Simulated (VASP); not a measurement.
Level of theory: PBE GGA with D3 dispersion (Becke-Johnson damping), VASP's PBE PAW potentials (set 64) (plane waves; VASP).

Input for VASP

**KPOINTS**
```
Regular mesh
0
gamma
5 5 1
0 0 0
```

POSCAR:
```
WSe2 on Ag
1.0
  5.6811260000   0.0000000000   0.0000000000
 -2.8405630000   4.9200000000   0.0000000000
  0.0000000000   0.0000000000  28.3277680000
Ag W Se
16 3 6
Direct
  0.0000000000   0.0000000000   0.2647580000
  0.3333330000   0.1666670000   0.3481160000
  0.1666670000   0.3333330000   0.4314750000
  0.0000000000   0.0000000000   0.5148340000
  0.0000000000   0.5000000000   0.2647580000
  0.3333330000   0.6666670000   0.3481160000
  0.1666670000   0.8333330000   0.4314750000
  0.0000000000   0.5000000000   0.5148340000
  0.5000000000   0.0000000000   0.2647580000
  0.8333330000   0.1666670000   0.3481160000
  0.6666670000   0.3333330000   0.4314750000
  0.5000000000   0.0000000000   0.5148340000
  0.5000000000   0.5000000000   0.2647580000
  0.8333330000   0.6666670000   0.3481160000
  0.6666670000   0.8333330000   0.4314750000
  0.5000000000   0.5000000000   0.5148340000
  0.6666670000   0.1666670000   0.6762240000
  0.0000000000   0.8333330000   0.6762240000
  0.3333330000   0.5000000000   0.6762240000
  0.6666670000   0.5000000000   0.7352420000
  0.6666670000   0.5000000000   0.6172070000
  0.0000000000   0.1666670000   0.7352420000
  0.0000000000   0.1666670000   0.6172070000
  0.3333330000   0.8333330000   0.7352420000
  0.3333330000   0.8333330000   0.6172070000
```

### INCAR
```
# general
SYSTEM  = WSe2 on Ag
PREC    = Normal
ENCUT   = 350
LREAL   = Auto   # projection in real space or not
LASPH   = .True.   # aspherical one-centre terms
SYMPREC = 1E-4

# electronic loop
EDIFF   = 1E-5   # SCF stop (eV)
NELM    = 100   # most electronic steps
NELMIN  = 4
ALGO    = Normal
LMAXMIX = 6   # l cut-off of mixed one-centre charges

# smearing
ISMEAR  = 1   # Methfessel-Paxton
SIGMA   = 0.1

# functional
GGA     = PE   # PBE
IVDW    = 12   # D3, Becke-Johnson

# ions
IBRION  = 2
NSW     = 70   # most ionic steps
ISIF    = 2
EDIFFG  = -0.03

# output
LWAVE   = .True.
LCHARG  = .False.

# other
LDIPOL  = .True.
IDIPOL  = 3
DIPOL   = 0.5 0.5 0.5
```

POTCAR, in this order: Ag W Se (PBE.64 set). Program: vasp_std.

Output

File OSZICAR:
```
...
DAV:   2    -0.105255909804E+03   -0.11776E-02   -0.12864E-02  1560   0.374E-01    0.115E-01
DAV:   3    -0.105257490483E+03   -0.15807E-02   -0.22593E-02  1596   0.709E-01    0.168E-01
DAV:   4    -0.105255739339E+03    0.17511E-02   -0.15320E-02  1644   0.595E-01    0.613E-02
DAV:   5    -0.105255722304E+03    0.17035E-04   -0.39215E-04  1554   0.993E-02    0.401E-02
DAV:   6    -0.105255716275E+03    0.60286E-05   -0.84039E-05  1174   0.566E-02
  30 F= -.11732654E+03 E0= -.11732128E+03  d E =-.251363E-02
       N       E                     dE             d eps       ncg     rms          rms(c)
DAV:   1    -0.105248647030E+03    0.70753E-02   -0.15406E+00  1380   0.294E+00    0.213E-01
DAV:   2    -0.105249997417E+03   -0.13504E-02   -0.15366E-02  1470   0.383E-01    0.126E-01
DAV:   3    -0.105250048869E+03   -0.51452E-04   -0.15547E-03  1592   0.173E-01    0.107E-01
DAV:   4    -0.105250076313E+03   -0.27444E-04   -0.34764E-03  1596   0.282E-01    0.928E-02
DAV:   5    -0.105249925102E+03    0.15121E-03   -0.17777E-03  1432   0.202E-01    0.269E-02
DAV:   6    -0.105249923918E+03    0.11837E-05   -0.25866E-04  1488   0.869E-02    0.176E-02
DAV:   7    -0.105249922731E+03    0.11865E-05   -0.35249E-05   948   0.261E-02
  31 F= -.11732912E+03 E0= -.11732393E+03  d E =-.258178E-02
       N       E                     dE             d eps       ncg     rms          rms(c)
DAV:   1    -0.105219742988E+03    0.30181E-01   -0.11786E+01  1380   0.813E+00    0.608E-01
DAV:   2    -0.105230328899E+03   -0.10586E-01   -0.11999E-01  1462   0.108E+00    0.348E-01
DAV:   3    -0.105233997338E+03   -0.36684E-02   -0.54672E-02  1608   0.110E+00    0.370E-01
DAV:   4    -0.105229763174E+03    0.42342E-02   -0.42044E-02  1606   0.100E+00    0.245E-01
DAV:   5    -0.105229458986E+03    0.30419E-03   -0.38227E-03  1464   0.286E-01    0.796E-02
DAV:   6    -0.105229470699E+03   -0.11713E-04   -0.81938E-04  1564   0.186E-01    0.505E-02
DAV:   7    -0.105229432549E+03    0.38150E-04   -0.48804E-04  1556   0.930E-02    0.242E-02
DAV:   8    -0.105229421362E+03    0.11188E-04   -0.87718E-05  1168   0.438E-02    0.101E-02
DAV:   9    -0.105229420738E+03    0.62411E-06   -0.15691E-05   862   0.122E-02
  32 F= -.11733185E+03 E0= -.11732687E+03  d E =-.530930E-02
       N       E                     dE             d eps       ncg     rms          rms(c)
DAV:   1    -0.105222905269E+03    0.65161E-02   -0.12731E+00  1380   0.268E+00    0.191E-01
DAV:   2    -0.105224079260E+03   -0.11740E-02   -0.13065E-02  1480   0.351E-01    0.895E-02
DAV:   3    -0.105224233495E+03   -0.15424E-03   -0.26332E-03  1576   0.242E-01    0.792E-02
DAV:   4    -0.105224066775E+03    0.16672E-03   -0.32224E-03  1548   0.273E-01    0.631E-02
DAV:   5    -0.105224011015E+03    0.55760E-04   -0.79203E-04  1496   0.131E-01    0.224E-02
DAV:   6    -0.105224011464E+03   -0.44881E-06   -0.15710E-04  1394   0.540E-02    0.106E-02
DAV:   7    -0.105224011224E+03    0.24002E-06   -0.93082E-06   848   0.122E-02
  33 F= -.11733373E+03 E0= -.11732877E+03  d E =-.188107E-02
       N       E                     dE             d eps       ncg     rms          rms(c)
DAV:   1    -0.105207247440E+03    0.16764E-01   -0.49018E+00  1380   0.527E+00    0.376E-01
DAV:   2    -0.105211774183E+03   -0.45267E-02   -0.50292E-02  1480   0.685E-01    0.174E-01
DAV:   3    -0.105212022725E+03   -0.24854E-03   -0.56808E-03  1566   0.353E-01    0.139E-01
DAV:   4    -0.105211881117E+03    0.14161E-03   -0.10399E-02  1598   0.493E-01    0.129E-01
DAV:   5    -0.105211538421E+03    0.34270E-03   -0.46275E-03  1544   0.319E-01    0.423E-02
DAV:   6    -0.105211518105E+03    0.20315E-04   -0.88565E-04  1440   0.131E-01    0.231E-02
DAV:   7    -0.105211521600E+03   -0.34947E-05   -0.65696E-05  1480   0.257E-02
  34 F= -.11733558E+03 E0= -.11733067E+03  d E =-.373435E-02
       N       E                     dE             d eps       ncg     rms          rms(c)
DAV:   1    -0.105213040349E+03   -0.15222E-02   -0.15666E-01  1380   0.947E-01    0.113E-01
DAV:   2    -0.105213329860E+03   -0.28951E-03   -0.34461E-03  1524   0.180E-01    0.969E-02
DAV:   3    -0.105213596354E+03   -0.26649E-03   -0.44626E-03  1566   0.316E-01    0.113E-01
DAV:   4    -0.105213290823E+03    0.30553E-03   -0.26492E-03  1294   0.245E-01    0.777E-02
DAV:   5    -0.105213288697E+03    0.21265E-05   -0.16022E-04  1150   0.593E-02    0.197E-02
DAV:   6    -0.105213283997E+03    0.46996E-05   -0.69945E-05  1012   0.549E-02
  35 F= -.11733736E+03 E0= -.11733245E+03  d E =-.178246E-02
       N       E                     dE             d eps       ncg     rms          rms(c)
DAV:   1    -0.105213763758E+03   -0.47506E-03   -0.18935E-01  1380   0.104E+00    0.122E-01
DAV:   2    -0.105214079269E+03   -0.31551E-03   -0.37975E-03  1540   0.170E-01    0.109E-01
DAV:   3    -0.105214120412E+03   -0.41143E-04   -0.72728E-04  1540   0.119E-01    0.975E-02
DAV:   4    -0.105214286034E+03   -0.16562E-03   -0.31598E-03  1446   0.266E-01    0.887E-02
DAV:   5    -0.105214079360E+03    0.20667E-03   -0.12474E-03  1202   0.175E-01    0.201E-02
DAV:   6    -0.105214065983E+03    0.13377E-04   -0.89488E-05  1088   0.638E-02    0.122E-02
DAV:   7    -0.105214064414E+03    0.15685E-05   -0.23867E-05  1044   0.227E-02
  36 F= -.11733816E+03 E0= -.11733329E+03  d E =-.258432E-02
       N       E                     dE             d eps       ncg     rms          rms(c)
DAV:   1    -0.105214066908E+03   -0.92482E-06   -0.75210E-03  1380   0.208E-01    0.257E-02
DAV:   2    -0.105214078635E+03   -0.11728E-04   -0.15445E-04  1532   0.344E-02    0.230E-02
DAV:   3    -0.105214078398E+03    0.23765E-06   -0.70714E-06   792   0.133E-02    0.174E-02
DAV:   4    -0.105214106161E+03   -0.27763E-04   -0.24248E-04   926   0.744E-02    0.232E-02
DAV:   5    -0.105214079797E+03    0.26365E-04   -0.34251E-04   906   0.871E-02    0.582E-03
DAV:   6    -0.105214076586E+03    0.32101E-05   -0.18429E-05   822   0.192E-02
  37 F= -.11733818E+03 E0= -.11733331E+03  d E =-.260068E-02
       N       E                     dE             d eps       ncg     rms          rms(c)
DAV:   1    -0.105214179485E+03   -0.99688E-04   -0.10061E-01  1380   0.756E-01    0.607E-02
DAV:   2    -0.105214285384E+03   -0.10590E-03   -0.11362E-03  1536   0.127E-01    0.482E-02
DAV:   3    -0.105214415768E+03   -0.13038E-03   -0.25623E-03  1606   0.238E-01    0.511E-02
DAV:   4    -0.105214263564E+03    0.15220E-03   -0.20017E-03  1140   0.215E-01    0.266E-02
DAV:   5    -0.105214247875E+03    0.15689E-04   -0.12732E-04  1030   0.586E-02    0.136E-02
DAV:   6    -0.105214245079E+03    0.27957E-05   -0.19045E-05   900   0.245E-02
  38 F= -.11733856E+03 E0= -.11733370E+03  d E =-.380928E-03
       N       E                     dE             d eps       ncg     rms          rms(c)
DAV:   1    -0.105214204497E+03    0.43378E-04   -0.89268E-03  1380   0.225E-01    0.194E-02
DAV:   2    -0.105214211521E+03   -0.70247E-05   -0.90606E-05  1536   0.369E-02    0.134E-02
DAV:   3    -0.105214215090E+03   -0.35681E-05   -0.71036E-05   864   0.445E-02    0.136E-02
DAV:   4    -0.105214210731E+03    0.43584E-05   -0.69401E-05   856   0.394E-02
  39 F= -.11733859E+03 E0= -.11733373E+03  d E =-.409553E-03
       N       E                     dE             d eps       ncg     rms          rms(c)
DAV:   1    -0.105214206763E+03    0.83265E-05   -0.60418E-02  1380   0.580E-01    0.268E-02
DAV:   2    -0.105214283561E+03   -0.76798E-04   -0.78888E-04  1552   0.123E-01    0.325E-02
DAV:   3    -0.105214270594E+03    0.12967E-04   -0.10255E-03  1524   0.155E-01    0.251E-02
DAV:   4    -0.105214242942E+03    0.27653E-04   -0.18661E-04   918   0.655E-02    0.138E-02
DAV:   5    -0.105214244827E+03   -0.18853E-05   -0.15150E-05   842   0.173E-02
  40 F= -.11733881E+03 E0= -.11733395E+03  d E =-.220351E-03
```

File OUTCAR:
```
------------------------ aborting loop because EDIFF is reached ----------------------------------------
 Edisp (eV)  -12.12457
  FORCE on cell =-STRESS in cart. coord.  units (eV):
  Direction    XX          YY          ZZ          XY          YZ          ZX
  --------------------------------------------------------------------------------------
  Total       2.41024     2.41024    -1.89676    -0.00000    -0.00000     0.00000
  in kB       4.87707     4.87707    -3.83805    -0.00000    -0.00000     0.00000
  external pressure =        1.97 kB  Pullay stress =        0.00 kB
  volume of cell :      791.79
      direct lattice vectors                 reciprocal lattice vectors
     5.681126000  0.000000000  0.000000000     0.176021444  0.101626016  0.000000000
    -2.840563000  4.920000000  0.000000000     0.000000000  0.203252033  0.000000000
     0.000000000  0.000000000 28.327768000     0.000000000  0.000000000  0.035301052
 POSITION                                       TOTAL-FORCE (eV/Angst)
 -----------------------------------------------------------------------------------
     -2.83973      4.91944      7.54968        -0.000085      0.001155     -0.001246
      1.42028      0.82000      9.93760        -0.000000     -0.000000     -0.000049
      0.00010      1.64168     12.27992         0.007330      0.007927      0.007862
      5.67201      0.01441     14.63401        -0.003174      0.013301      0.003081
     -1.42028      2.46000      7.54818        -0.000000     -0.000000     -0.008586
      0.00054      3.27678      9.93807         0.000716      0.000626      0.003752
     -1.42179      4.09924     12.27992        -0.010530      0.002385      0.007862
     -1.42028      2.46000     14.64151        -0.000000     -0.000000     -0.029084
      2.84063      0.00100      7.54968        -0.000958     -0.000651     -0.001246
      4.25778      0.82114      9.93807         0.000184     -0.000933      0.003752
      2.84197      1.63907     12.27992         0.003200     -0.010311      0.007862
     -0.00792      4.90490     14.63401        -0.009932     -0.009399      0.003081
      1.41938      2.45956      7.54968         0.001043     -0.000504     -0.001246
      2.84308      3.28208      9.93807        -0.000900      0.000307      0.003752
      1.42028      4.10000     12.27579        -0.000000     -0.000000      0.027329
      1.43732      2.46069     14.63401         0.013106     -0.003902      0.003081
      3.31501      0.82144     19.05368         0.000290      0.002239      0.008822
      3.31473      4.09839     19.05368         0.001794     -0.001371      0.008822
      0.47167      2.46016     19.05368        -0.002084     -0.000869      0.008822
      2.36372      2.45993     20.73852        -0.002622      0.000962     -0.018430
      2.36541      2.45995     17.36377        -0.002439     -0.001058     -0.000376
     -0.47165      0.81708     20.73852         0.000478     -0.002752     -0.018430
     -0.47252      0.81853     17.36377         0.002136     -0.001583     -0.000376
     -0.47178      4.10300     20.73852         0.002144      0.001790     -0.018430
     -0.47261      4.10152     17.36377         0.000303      0.002641     -0.000376
 -----------------------------------------------------------------------------------
    total drift:                                0.000030      0.000019      0.273672
  FREE ENERGIE OF THE ION-ELECTRON SYSTEM (eV)
  ---------------------------------------------------
  free  energy   TOTEN  =      -117.3388101343 eV

  energy  without entropy=     -117.3242240664  energy(sigma->0) =     -117.33394811

 reached required accuracy - stopping structural energy minimisation
```
(Selected blocks of OUTCAR.)

File CONTCAR:
```
WSe2 on Ag
   1.00000000000000
     5.6811259999999999    0.0000000000000000    0.0000000000000000
    -2.8405629999999999    4.9199999999999999    0.0000000000000000
     0.0000000000000000    0.0000000000000000   28.3277679999999989
  Ag              W               Se
    16     3     6
Direct
     0.0000898018858242    0.9998868161297865    0.2665117365603751
     0.3333330000000032    0.1666669999999968    0.3508075934732779
     0.1668558791282666    0.3336750700827807    0.4334939589641522
     0.9998589396470411    0.0029282141155772    0.5165960719540944
     0.0000000000000000    0.5000000000000000    0.2664586336480383
     0.3331007992527816    0.6660123994005293    0.3508244002550680
     0.1663249299172192    0.8331798090454950    0.4334939589641522
     0.0000000000000000    0.5000000000000000    0.5168605883362146
     0.5001131838702135    0.0002029857560374    0.2665117365603751
     0.8329106001477570    0.1668992007472181    0.3508244002550680
     0.6668201909545050    0.3331441208717334    0.4334939589641522
     0.4970717858844228    0.9969307255314637    0.5165960719540944
     0.4997970142439625    0.4999101981141757    0.2665117365603751
     0.8339876005994707    0.6670893998522430    0.3508244002550680
     0.6666669999999968    0.8333330000000032    0.4333482108392445
     0.5030692744685363    0.5001410603529590    0.5165960719540944
     0.6669929660533406    0.1669601143738664    0.6726148308241331
     0.9999671483205257    0.8330070339466594    0.6726148308241331
     0.3330398856261336    0.5000328516794745    0.6726148308241331
     0.6660578117641310    0.4999848627345474    0.7320915561239781
     0.6663576124705544    0.4999892293755420    0.6129594365526014
     0.0000151372654524    0.1660729490295839    0.7320915561239781
     0.0000107706244581    0.1663683830950123    0.6129594365526014
     0.3339270509704161    0.8339421882358690    0.7320915561239781
     0.3336316169049878    0.8336423875294456    0.6129594365526014
```

The cell is a stack of two materials on one in-plane lattice: a WSe2 monolayer on four layers of silver. The silver is compressed in plane to fit the WSe2, and the cell was held fixed while the atoms relaxed, so the energy and stress include this strain.
